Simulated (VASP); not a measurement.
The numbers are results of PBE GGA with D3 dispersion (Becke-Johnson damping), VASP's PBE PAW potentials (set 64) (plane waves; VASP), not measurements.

The input files of a VASP run:

**INCAR**
```
# general
SYSTEM  = Ni3Fe
PREC    = Accurate
ENCUT   = 520
LREAL   = .FALSE.
LASPH   = .TRUE.
ICHARG  = 11

# electronic loop
EDIFF   = 1E-7
NELM    = 100
ALGO    = Normal
LMAXMIX = 4

# smearing
ISMEAR  = 0
SIGMA   = 0.05

# functional
GGA     = PE
IVDW    = 12

# spin
ISPIN   = 2
MAGMOM  = 2.9 3*0.6

# output
LWAVE   = .FALSE.
LCHARG  = .FALSE.
LORBIT  = 11
```

File POSCAR:
```
Ni3Fe
1
    3.5061344284     0.0000000000     0.0000000000
    0.0000000000     3.5061344284     0.0000000000
    0.0000000000     0.0000000000     3.5061344284
Fe Ni
1 3
Direct
  0.0000000000   0.0000000000   0.0000000000
  0.0000000000   0.5000000000   0.5000000000
  0.5000000000   0.0000000000   0.5000000000
  0.5000000000   0.5000000000   0.0000000000
```

File KPOINTS:
```
k-points along high-symmetry lines
15
Line-mode
Reciprocal
  0.000000   0.000000   0.000000 ! GAMMA
  0.000000   0.500000   0.000000 ! X

  0.000000   0.500000   0.000000 ! X
  0.500000   0.500000   0.000000 ! M

  0.500000   0.500000   0.000000 ! M
  0.000000   0.000000   0.000000 ! GAMMA

  0.000000   0.000000   0.000000 ! GAMMA
  0.500000   0.500000   0.500000 ! R

  0.500000   0.500000   0.500000 ! R
  0.000000   0.500000   0.000000 ! X

  0.500000   0.500000   0.500000 ! R
  0.500000   0.500000   0.000000 ! M
```

POTCAR, in this order: Fe Ni (PBE.64 set). Program: vasp_std. Read from the step before: CHGCAR.

Output of the run:

File OSZICAR:
```
       N       E                     dE             d eps       ncg     rms          rms(c)
DAV:   1     0.234146699920E+03    0.23415E+03   -0.17810E+04  9280   0.218E+03
DAV:   2    -0.107362930118E+02   -0.24488E+03   -0.23621E+03  9064   0.366E+02
DAV:   3    -0.231041103760E+02   -0.12368E+02   -0.11704E+02  9354   0.113E+02
DAV:   4    -0.232829213286E+02   -0.17881E+00   -0.17825E+00  9943   0.133E+01
DAV:   5    -0.232880987965E+02   -0.51775E-02   -0.51770E-02 12390   0.182E+00
DAV:   6    -0.232882248532E+02   -0.12606E-03   -0.12605E-03 10728   0.263E-01
DAV:   7    -0.232882281792E+02   -0.33260E-05   -0.33264E-05 12676   0.369E-02
DAV:   8    -0.232882282207E+02   -0.41412E-07   -0.42009E-07  8028   0.445E-03
   1 F= -.25062154E+02 E0= -.25059745E+02  d E =-.481806E-02  mag=     4.6565
```

### OUTCAR
```



 magnetization (x)

# of ion       s       p       d       tot
------------------------------------------
    1        0.010   0.005   2.853   2.868
    2       -0.019  -0.036   0.730   0.675
    3       -0.019  -0.036   0.730   0.675
    4       -0.019  -0.036   0.730   0.675
--------------------------------------------------
tot         -0.048  -0.103   5.044   4.894
```
(Selected blocks of OUTCAR.)

### OUTCAR
```
 val. band max:        9.0800088721   @ k =   0.5000   0.5000   0.3929

 cond. band min:       9.0901197840   @ k =   0.3214   0.3214   0.3214



 spin component 1

 k-point     1 :       0.0000    0.0000    0.0000
  band No.  band energies     occupation
      1      -0.2783      1.00000
      2       3.5439      1.00000
      3       3.5439      1.00000
      4       4.2002      1.00000
      5       4.3083      1.00000
      6       4.3083      1.00000
      7       4.3083      1.00000
      8       6.2554      1.00000
      9       6.2554      1.00000
     10       6.2554      1.00000
     11       7.3385      1.00000
     12       7.3385      1.00000
     13       8.1863      1.00000
     14       8.1863      1.00000
     15       8.2227      1.00000
     16       8.3385      1.00000
     17       8.3385      1.00000
     18       8.3385      1.00000
     19       8.4118      1.00000
     20       8.4118      1.00000
     21       8.4118      1.00000
     22      11.2897      0.00000
     23      11.2897      0.00000
     24      11.2897      0.00000
     25      18.1635      0.00000

 k-point     2 :       0.0000    0.0357    0.0000
  band No.  band energies     occupation
      1      -0.2613      1.00000
      2       3.5498      1.00000
      3       3.5522      1.00000
      4       4.2066      1.00000
      5       4.3136      1.00000
      6       4.3144      1.00000
      7       4.3144      1.00000
      8       6.2490      1.00000
      9       6.2601      1.00000
     10       6.2601      1.00000
     11       7.3320      1.00000
     12       7.3405      1.00000
     13       8.1784      1.00000
     14       8.1826      1.00000
     15       8.2171      1.00000
     16       8.3072      1.00000
     17       8.3072      1.00000
     18       8.3385      1.00000
     19       8.3902      1.00000
     20       8.3902      1.00000
     21       8.4118      1.00000
     22      11.1954      0.00000
...
```

The density is held fixed in this step, so its total energy and stress have no physical meaning. The occupations and magnetic moments are summed over k-points on the band path only, not over a full mesh, so they aren't the moments of the ground state. The compound is a metal: the printed "val. band max" and "cond. band min" don't mark a band gap.

The compound is Ni3Fe in the L1_2 structure. It was relaxed first.
